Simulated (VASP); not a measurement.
These are LDA (Ceperley-Alder, Perdew-Zunger), VASP's LDA PAW potentials (set 64) (plane waves; VASP) values and carry that method's errors.

Input for VASP

File POSCAR:
```
Sn
1
    0.0000000000     2.9181073915     2.9181073915
    2.9181073915     0.0000000000     2.9181073915
    2.9181073915     2.9181073915    -0.0000000000
Sn
2
Direct
  1.0000000000   1.0000000000   0.0000000000
  0.2500000000   0.2500000000   0.2500000000
```

**KPOINTS**
```
Automatic mesh
0
Gamma
11 11 11
0 0 0
```

INCAR:
```
SYSTEM = Sn
PREC = Accurate
ENCUT = 500
EDIFF = 1E-6
NELM = 100
ALGO = Normal
LREAL = .FALSE.
LASPH = .TRUE.
ISMEAR = 1
SIGMA = 0.1
LMAXMIX = 4
LWAVE = .FALSE.
LCHARG = .FALSE.
IBRION = 2
ISIF = 3
NSW = 40
EDIFFG = -0.02
PSTRESS = 300
```

POTCAR, in this order: Sn_d (LDA.64 set). Program: vasp_std.

The run wrote:

**OSZICAR**
```
       N       E                     dE             d eps       ncg     rms          rms(c)
DAV:   1     0.211650414307E+03    0.21165E+03   -0.14943E+04  2024   0.248E+03
DAV:   2     0.114027167485E+02   -0.20025E+03   -0.19761E+03  2028   0.457E+02
DAV:   3    -0.735166668945E+01   -0.18754E+02   -0.18522E+02  2258   0.147E+02
DAV:   4    -0.794248031067E+01   -0.59081E+00   -0.58994E+00  2292   0.284E+01
DAV:   5    -0.796548835654E+01   -0.23008E-01   -0.23007E-01  2724   0.516E+00    0.529E+00
DAV:   6    -0.777310200145E+01    0.19239E+00   -0.80474E-02  2148   0.288E+00    0.299E+00
DAV:   7    -0.768193270541E+01    0.91169E-01   -0.14401E-01  2164   0.324E+00    0.188E-01
DAV:   8    -0.768284541487E+01   -0.91271E-03   -0.94605E-03  2176   0.929E-01    0.752E-02
DAV:   9    -0.768291267449E+01   -0.67260E-04   -0.42058E-04  3002   0.149E-01    0.439E-02
DAV:  10    -0.768290928601E+01    0.33885E-05   -0.60832E-06  1798   0.254E-02    0.112E-02
DAV:  11    -0.768290805544E+01    0.12306E-05   -0.18717E-06  1662   0.121E-02    0.239E-03
DAV:  12    -0.768290788499E+01    0.17045E-06   -0.50956E-07  1062   0.689E-03
   1 F= 0.16226942E+01 E0= 0.16227426E+01  d E =0.162269E+01
       N       E                     dE             d eps       ncg     rms          rms(c)
DAV:   1    -0.765824370067E+01    0.24664E-01   -0.56327E-02  2268   0.460E+00    0.283E-01
DAV:   2    -0.765605156848E+01    0.21921E-02   -0.38073E-03  2580   0.124E+00    0.123E-01
DAV:   3    -0.765555061912E+01    0.50095E-03   -0.13916E-03  2616   0.712E-01    0.209E-02
DAV:   4    -0.765552322180E+01    0.27397E-04   -0.85235E-05  2476   0.126E-01    0.468E-03
DAV:   5    -0.765552214666E+01    0.10751E-05   -0.24090E-06  1424   0.274E-02    0.213E-03
DAV:   6    -0.765552170498E+01    0.44169E-06   -0.11580E-06  1182   0.145E-02
   2 F= 0.16228127E+01 E0= 0.16228588E+01  d E =0.118420E-03
       N       E                     dE             d eps       ncg     rms          rms(c)
DAV:   1    -0.767788875414E+01   -0.22367E-01   -0.32638E-02  2260   0.352E+00    0.214E-01
DAV:   2    -0.767662958121E+01    0.12592E-02   -0.21823E-03  2580   0.936E-01    0.936E-02
DAV:   3    -0.767633980176E+01    0.28978E-03   -0.80927E-04  2620   0.542E-01    0.159E-02
DAV:   4    -0.767632402349E+01    0.15778E-04   -0.49445E-05  2508   0.968E-02    0.363E-03
DAV:   5    -0.767632333742E+01    0.68607E-06   -0.13258E-06  1142   0.217E-02
   3 F= 0.16226816E+01 E0= 0.16227295E+01  d E =-.126112E-04
```

### OUTCAR
```
------------------------ aborting loop because EDIFF is reached ----------------------------------------
  FORCE on cell =-STRESS in cart. coord.  units (eV):
  Direction    XX          YY          ZZ          XY          YZ          ZX
  --------------------------------------------------------------------------------------
  Total        9.2821672      9.2821672      9.2821672     -0.0000000      0.0000000     -0.0000000
  in kB      299.4567890    299.4567890    299.4567890     -0.0000000      0.0000000     -0.0000000
  external PRESSURE =      -0.5432110 kB  Pullay stress =     300.0000000 kB
  volume of cell :       49.66
      direct lattice vectors                 reciprocal lattice vectors
    -0.000000000  2.917417636  2.917417636    -0.171384444  0.171384444  0.171384444
     2.917417636 -0.000000000  2.917417636     0.171384444 -0.171384444  0.171384444
     2.917417636  2.917417636  0.000000000     0.171384444  0.171384444 -0.171384444
 POSITION                                       TOTAL-FORCE (eV/Angst)
 -----------------------------------------------------------------------------------
      0.00000      0.00000      0.00000         0.000000     -0.000000     -0.000000
      1.45871      1.45871      1.45871        -0.000000      0.000000      0.000000
 -----------------------------------------------------------------------------------
    total drift:                                0.000000     -0.000000      0.000000
  FREE ENERGIE OF THE ION-ELECTRON SYSTEM (eV)
  ---------------------------------------------------
  free  energy   TOTEN  =        -7.6763233374 eV

  energy  without entropy=       -7.6761795962  energy(sigma->0) =       -7.67627542
  enthalpy is  TOTEN    =         1.6226816346 eV   P V=        9.2990049720

 reached required accuracy - stopping structural energy minimisation
```
(Selected blocks of OUTCAR.)

File CONTCAR:
```
Sn
   1.00000000000000
    -0.0000000000000000    2.9174176360619652    2.9174176360619652
     2.9174176360619652   -0.0000000000000000    2.9174176360619652
     2.9174176360619652    2.9174176360619652    0.0000000000000000
  Sn
     2
Direct
     0.0000000000000000    0.0000000000000000    0.0000000000000000
     0.2500000000000000    0.2500000000000000    0.2500000000000000
```

The compound is Sn in the diamond structure, grey tin, stable below 13 °C at ambient pressure. This run relaxes it under an external pressure of 30 GPa, where real tin takes denser structures, so the compressed cell is hypothetical. Symmetry was kept, so distortions that lower it aren't found.
